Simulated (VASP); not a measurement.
Level of theory: PBEsol GGA, VASP's PBE PAW potentials (set 64) (plane waves; VASP).

VASP ran on this input.

KPOINTS:
```
Automatic mesh
0
Gamma
6 6 3
0 0 0
```

**INCAR**
```
# general
SYSTEM =CdI2
PREC   =Accurate
ENCUT  =400   # plane-wave cut-off (eV)
LREAL  =F   # projection in real space or not
LASPH  =T   # aspherical one-centre terms

# electronic loop
EDIFF  =1E-6   # SCF stop (eV)
NELM   =100
ALGO   =Normal   # blocked Davidson
LMAXMIX=4   # l cut-off of mixed one-centre charges

# smearing
ISMEAR =0
SIGMA  =0.05   # width (eV)

# functional
GGA    =PS   # PBEsol

# ions
IBRION =2
NSW    =60
ISIF   =3
EDIFFG =-0.02   # ionic stop

# output
LWAVE  =F
LCHARG =F
```

### POSCAR
```
CdI2
1.0
  2.1163261968  -3.6655847847   0.0000000000
  2.1163261968   3.6655847847   0.0000000000
  0.0000000000   0.0000000000   6.8428222310
Cd I
1 2
Cartesian
  2.1163261968  -3.6655847847   0.0000000000
  2.1163261968   1.2218640386   1.7010030202
  2.1163261968  -1.2218640386   5.1418192108
```

POTCAR, in this order: Cd I (PBE.64 set). Program: vasp_std.

The run wrote:

### OSZICAR
```
       N       E                     dE             d eps       ncg     rms          rms(c)
DAV:   1     0.141434408852E+03    0.14143E+03   -0.10084E+04   578   0.106E+03
DAV:   2     0.756313259654E+00   -0.14068E+03   -0.13806E+03   738   0.254E+02
DAV:   3    -0.658576639429E+01   -0.73421E+01   -0.73310E+01   658   0.613E+01
DAV:   4    -0.670437845385E+01   -0.11861E+00   -0.11860E+00   911   0.716E+00
DAV:   5    -0.670469918865E+01   -0.32073E-03   -0.32073E-03   718   0.377E-01    0.693E+00
DAV:   6    -0.639868717078E+01    0.30601E+00   -0.73457E-01   596   0.984E+00    0.564E+00
DAV:   7    -0.637384542380E+01    0.24842E-01   -0.22484E-01   686   0.321E+00    0.221E+00
DAV:   8    -0.637214624726E+01    0.16992E-02   -0.30904E-02   617   0.215E+00    0.402E-01
DAV:   9    -0.637189467232E+01    0.25157E-03   -0.28588E-03   674   0.646E-01    0.141E-01
DAV:  10    -0.637188899774E+01    0.56746E-05   -0.30214E-04   643   0.179E-01    0.381E-02
DAV:  11    -0.637189323902E+01   -0.42413E-05   -0.18946E-05   687   0.409E-02    0.176E-02
DAV:  12    -0.637189354346E+01   -0.30444E-06   -0.17514E-06   529   0.124E-02
   1 F= -.63718935E+01 E0= -.63718935E+01  d E =-.637189E+01
       N       E                     dE             d eps       ncg     rms          rms(c)
DAV:   1    -0.637523175324E+01   -0.33385E-02   -0.81337E-02   585   0.270E+00    0.386E-01
DAV:   2    -0.637259834896E+01    0.26334E-02   -0.66613E-03   592   0.995E-01    0.147E-01
DAV:   3    -0.637219358709E+01    0.40476E-03   -0.88672E-04   619   0.239E-01    0.110E-01
DAV:   4    -0.637212202259E+01    0.71565E-04   -0.11438E-04   610   0.685E-02    0.381E-02
DAV:   5    -0.637211823336E+01    0.37892E-05   -0.26674E-05   656   0.532E-02    0.167E-02
DAV:   6    -0.637211835131E+01   -0.11795E-06   -0.54381E-06   607   0.272E-02
   2 F= -.63721184E+01 E0= -.63721184E+01  d E =-.224808E-03
       N       E                     dE             d eps       ncg     rms          rms(c)
DAV:   1    -0.637218696553E+01   -0.68732E-04   -0.18941E-03   585   0.414E-01    0.597E-02
DAV:   2    -0.637212435587E+01    0.62610E-04   -0.15659E-04   590   0.153E-01    0.226E-02
DAV:   3    -0.637211499365E+01    0.93622E-05   -0.20742E-05   633   0.367E-02    0.171E-02
DAV:   4    -0.637211381498E+01    0.11787E-05   -0.26495E-06   513   0.106E-02    0.563E-03
DAV:   5    -0.637211395350E+01   -0.13852E-06   -0.67478E-07   295   0.816E-03
   3 F= -.63721140E+01 E0= -.63721140E+01  d E =-.220410E-03
       N       E                     dE             d eps       ncg     rms          rms(c)
DAV:   1    -0.637215241369E+01   -0.38599E-04   -0.88740E-04   585   0.281E-01    0.402E-02
DAV:   2    -0.637212403487E+01    0.28379E-04   -0.73040E-05   592   0.104E-01    0.161E-02
DAV:   3    -0.637211941331E+01    0.46216E-05   -0.94385E-06   604   0.248E-02    0.120E-02
DAV:   4    -0.637211805029E+01    0.13630E-05   -0.11891E-06   293   0.730E-03    0.330E-03
DAV:   5    -0.637211780393E+01    0.24636E-06   -0.41193E-07   292   0.566E-03
   4 F= -.63721178E+01 E0= -.63721178E+01  d E =-.224260E-03
       N       E                     dE             d eps       ncg     rms          rms(c)
DAV:   1    -0.637256917405E+01   -0.45112E-03   -0.19296E-02   592   0.101E+00    0.994E-02
DAV:   2    -0.637233363942E+01    0.23553E-03   -0.32332E-04   640   0.193E-01    0.553E-02
DAV:   3    -0.637223838077E+01    0.95259E-04   -0.13361E-04   656   0.917E-02    0.248E-02
DAV:   4    -0.637223029985E+01    0.80809E-05   -0.23113E-05   667   0.404E-02    0.743E-03
DAV:   5    -0.637223029471E+01    0.51396E-08   -0.13049E-06   348   0.121E-02
   5 F= -.63722303E+01 E0= -.63722303E+01  d E =-.112491E-03
```

**OUTCAR**
```
------------------------ aborting loop because EDIFF is reached ----------------------------------------
  FORCE on cell =-STRESS in cart. coord.  units (eV):
  Direction    XX          YY          ZZ          XY          YZ          ZX
  --------------------------------------------------------------------------------------
  Total        0.0015133      0.0015133      0.0509230      0.0000000      0.0000000      0.0000000
  in kB        0.0229233      0.0229233      0.7713564      0.0000000      0.0000000      0.0000000
  external PRESSURE =       0.2724010 kB  Pullay stress =       0.0000000 kB
  volume of cell :      105.77
      direct lattice vectors                 reciprocal lattice vectors
     2.110718211 -3.655871466  0.000000000     0.236886192 -0.136766296 -0.000000000
     2.110718211  3.655871466 -0.000000000     0.236886192  0.136766296 -0.000000000
     0.000000000  0.000000000  6.853589483     0.000000000  0.000000000  0.145908943
  FREE ENERGIE OF THE ION-ELECTRON SYSTEM (eV)
  ---------------------------------------------------
  free  energy   TOTEN  =        -6.3722302947 eV

  energy  without entropy=       -6.3722302947  energy(sigma->0) =       -6.37223029

 reached required accuracy - stopping structural energy minimisation
```
(Selected blocks of OUTCAR.)

**CONTCAR**
```
CdI2
   1.00000000000000
     2.1107182111525278   -3.6558714663539353    0.0000000000000000
     2.1107182111525278    3.6558714663539353   -0.0000000000000000
     0.0000000000000000    0.0000000000000000    6.8535894830384141
  Cd              I
     1     2
Direct
     1.0000000000000000    0.0000000000000000    0.0000000000000000
     0.3333330000000032    0.6666669999999968    0.2485938319281114
     0.6666669999999968    0.3333330000000032    0.7514061680718886
```

Without a dispersion term in the relaxation, distances and binding between the weakly bound layers, chains or molecules are unreliable, and so is what depends on them.

The compound is CdI2 in the 1T layered structure. This run relaxes it. Symmetry was kept, so distortions that lower it aren't found. The start is the result of an earlier pass.
